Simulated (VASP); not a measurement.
An input for Quantum ESPRESSO's pw.x (written as the equivalent of a VASP run, and not itself run):

```
&CONTROL
  calculation = 'scf'
  pseudo_dir = './pseudo'
  outdir = './out'
  tprnfor = .true.
  tstress = .true.
/
&SYSTEM
  ibrav = 0
  nat = 2
  ntyp = 2
  ecutwfc = 82.3
  occupations = 'smearing'
  smearing = 'gaussian'
  degauss = 0.003675
  input_dft = 'pbesol'
/
&ELECTRONS
  conv_thr = 7.3e-09
  electron_maxstep = 100
/
ATOMIC_SPECIES
  Ba 137.327 Ba.upf
  Te 127.600 Te.upf
CELL_PARAMETERS angstrom
    -0.0000000    3.4843368    3.4843368
     3.4843368    0.0000000    3.4843368
     3.4843368    3.4843368    0.0000000
ATOMIC_POSITIONS crystal
  Ba  -0.0215249  0.0215249 -0.0215249
  Te   0.5000000  0.5000000  0.5000000
K_POINTS automatic
  6 6 6 0 0 0
```

**Question.** Write the VASP files for the same calculation (PBEsol).

**Answer.** Several could match; the one computed here: 
File KPOINTS:
```
Automatic mesh
0
G
  6 6 6
```

**POSCAR**
```
BaTe
3.4843370
  0.0000000000   0.9999999516   0.9999999516
  0.9999999516   0.0000000000   0.9999999516
  0.9999999516   0.9999999516   0.0000000000
Ba Te
1 1
Cartesian
 -0.0000000000  -0.0430497969   0.0000000000
  0.9999999516   0.9999999516   0.9999999516
```

INCAR:
```
SYSTEM = BaTe
PREC = Accurate; ENCUT = 480; LREAL = .FALSE.
LASPH = .TRUE.
EDIFF = 1E-7; NELM = 100; ALGO = Normal
LMAXMIX = 4
ISMEAR = 0; SIGMA = 0.05
GGA = PS
ISIF = 2
LWAVE = .FALSE.; LCHARG = .FALSE.
```

POTCAR, in this order: Ba_sv Te (PBE.64 set). Program: vasp_std.

Limits of the translation: the potentials are each code's own (VASP's PAW set, PseudoDojo norm-conserving files in pw.x), so ENCUT and ecutwfc are chosen apart and not converted; conv_thr bounds pw.x's estimated SCF error, while EDIFF bounds the energy change between steps.

The compound is BaTe in the rock salt structure. This cell was strained or had an atom moved on purpose.
